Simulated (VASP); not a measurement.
Level of theory: LDA (Ceperley-Alder, Perdew-Zunger), VASP's LDA PAW potentials (set 64) (plane waves; VASP 6.6.1).

Input for VASP

**POSCAR**
```
NbIr
1
    2.8782300000     0.0000000000     0.0000000000
    0.0000000000     2.8782300000     0.0000000000
    0.0000000000     0.0000000000     3.8741500000
Nb Ir
1 1
Direct
  0.5014860000   0.4928030000   0.4921420000
 -0.0014860000   0.0071970000   0.0078580000
```

### KPOINTS
```
Regular mesh
0
Gamma
9 9 7
0 0 0
```

INCAR:
```
SYSTEM = NbIr
PREC = Accurate
ENCUT = 300
EDIFF = 1E-6
NELM = 100
ALGO = Normal
LREAL = .FALSE.
LASPH = .TRUE.
ISMEAR = -1
SIGMA = 0.1
LMAXMIX = 6
LWAVE = .FALSE.
LCHARG = .FALSE.
ISIF = 2
```

POTCAR, in this order: Nb_sv Ir (LDA.64 set). Program: vasp_std.

Output of the run:

File OSZICAR:
```
       N       E                     dE             d eps       ncg     rms          rms(c)
DAV:   1     0.148427776182E+03    0.14843E+03   -0.89780E+03  9318   0.100E+03
DAV:   2    -0.136226815077E+02   -0.16205E+03   -0.15828E+03 10494   0.409E+02
DAV:   3    -0.235131970078E+02   -0.98905E+01   -0.97579E+01 15618   0.784E+01
DAV:   4    -0.238383503998E+02   -0.32515E+00   -0.32423E+00 10505   0.128E+01
DAV:   5    -0.238558032157E+02   -0.17453E-01   -0.17447E-01 15215   0.284E+00    0.130E+01
DAV:   6    -0.228128722500E+02    0.10429E+01   -0.21206E+00 11456   0.164E+01    0.398E+00
DAV:   7    -0.226819528608E+02    0.13092E+00   -0.11568E+00 15140   0.952E+00    0.212E+00
DAV:   8    -0.226240651110E+02    0.57888E-01   -0.26472E-01 13396   0.482E+00    0.947E-01
DAV:   9    -0.226196516844E+02    0.44134E-02   -0.10040E-02  9742   0.110E+00    0.399E-01
DAV:  10    -0.226184731867E+02    0.11785E-02   -0.22024E-03 14154   0.511E-01    0.258E-02
DAV:  11    -0.226184700960E+02    0.30907E-05   -0.90608E-05 12773   0.763E-02    0.142E-02
DAV:  12    -0.226184698963E+02    0.19964E-06   -0.60153E-06 10986   0.328E-02
   1 F= -.22618470E+02 E0= -.22588210E+02  d E =-.605195E-01
```

File OUTCAR:
```
------------------------ aborting loop because EDIFF is reached ----------------------------------------
  FORCE on cell =-STRESS in cart. coord.  units (eV):
  Direction    XX          YY          ZZ          XY          YZ          ZX
  --------------------------------------------------------------------------------------
  Total       -2.6465030     -2.6556747     -2.1582535     -0.0006397      0.0779297     -0.0161288
  in kB     -132.1160397   -132.5739033   -107.7421420     -0.0319344      3.8903286     -0.8051639
  external PRESSURE =    -124.1440283 kB  Pullay stress =       0.0000000 kB
  volume of cell :       32.09
      direct lattice vectors                 reciprocal lattice vectors
     2.878230000  0.000000000  0.000000000     0.347435750  0.000000000  0.000000000
     0.000000000  2.878230000  0.000000000     0.000000000  0.347435750  0.000000000
     0.000000000  0.000000000  3.874150000     0.000000000  0.000000000  0.258121136
  FREE ENERGIE OF THE ION-ELECTRON SYSTEM (eV)
  ---------------------------------------------------
  free  energy   TOTEN  =       -22.6184698963 eV

  energy  without entropy=      -22.5579503584  energy(sigma->0) =      -22.58821013
```
(Selected blocks of OUTCAR.)

OUTCAR:
```
 val. band max:       10.6010624058   @ k =   0.1111  -0.2222   0.2857

 cond. band min:      10.6046940824   @ k =   0.1111   0.2222  -0.2857


 Fermi energy:        10.6041114023

 k-point     1 :       0.0000    0.0000    0.0000
  band No.  band energies     occupation
      1     -43.9577      2.00000
      2     -20.2283      2.00000
      3     -19.7209      2.00000
      4     -19.7207      2.00000
      5       2.2785      2.00000
      6       4.8585      2.00000
      7       5.2304      2.00000
      8       8.3591      2.00000
      9       8.3693      2.00000
     10       9.7196      1.99971
     11      10.2530      1.94202
     12      12.0393      0.00000
     13      14.5136      0.00000
     14      14.8758      0.00000
     15      14.9419      0.00000

 k-point     2 :       0.1111    0.0000    0.0000
  band No.  band energies     occupation
      1     -43.9458      2.00000
      2     -20.2195      2.00000
      3     -19.8348      2.00000
      4     -19.7119      2.00000
      5       2.6051      2.00000
      6       5.0750      2.00000
      7       5.4682      2.00000
      8       8.1850      2.00000
      9       8.4740      2.00000
     10       9.8811      1.99855
     11      10.0636      1.99106
     12      11.9766      0.00000
     13      12.7196      0.00000
     14      14.3300      0.00000
     15      14.7678      0.00000

 k-point     3 :       0.0000    0.1111    0.0000
  band No.  band energies     occupation
      1     -43.9458      2.00000
      2     -20.2194      2.00000
      3     -19.8348      2.00000
      4     -19.7120      2.00000
      5       2.6050      2.00000
      6       5.0720      2.00000
      7       5.4712      2.00000
      8       8.1943      2.00000
      9       8.4644      2.00000
     10       9.8899      1.99842
     11      10.0574      1.99159
     12      11.9738      0.00000
     13      12.7134      0.00000
     14      14.3255      0.00000
     15      14.7847      0.00000
...
```

At this cut-off the stress carries a Pulay error, which pulls relaxed volumes low. Unless said otherwise, spin-orbit coupling is left out, though it shifts the bands of the heavy elements here.

The structure comes from a computed database's NbIr entry (P4/mmm); how it stands against other phases isn't given here. The cell was not relaxed at this level, atoms are displaced from their ideal sites.
